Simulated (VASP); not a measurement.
VASP runs on Li₂O (antifluorite) share one base input (PBE GGA, plane waves, VASP's PBE PAW potentials (set 64)) and change the settings named in each case.

**INCAR**
```
LREAL = .False.
SIGMA = 0.05   ! width (eV)
ALGO = Normal   ! blocked Davidson
LASPH = .True.   ! aspherical one-centre terms
EDIFF = 1E-6
ISIF = 2
SYSTEM = Li2O
NELM = 100
ISMEAR = 0
LWAVE = .False.
PREC = Accurate
ENCUT = 520
LCHARG = .False.
GGA = PE
```

POSCAR:
```
Li2O
2.310
  0.0000000000   1.0000000000   1.0000000000
  1.0000000000   0.0000000000   1.0000000000
  1.0000000000   1.0000000000   0.0000000000
Li O
2 1
direct
  0.2500000000   0.2500000000   0.2500000000
  0.7500000000   0.7500000000   0.7500000000
  0.0000000000   0.0000000000   0.0000000000
```

KPOINTS:
```
Automatic
0
Gamma
  9 9 9
```

POTCAR, in this order: Li_sv O (PBE.64 set). Program: vasp_std.

```csv
change,irreducible k-points
base run,35
ISYM = -1,729
ISYM = 0,365
ISYM = 1,35
ISYM = 3 (crashed),35
SYMPREC = 1E-3,35
```

Left out are runs that ran out of time, are held back, or changed the cell or the kind of run, fixed moments of cells without a moment, rows past the twelfth, gaps on odd meshes, pressures of charged cells and columns that move by less than the noise.

The compound is Li2O in the antifluorite structure. The cell was not relaxed at this level.
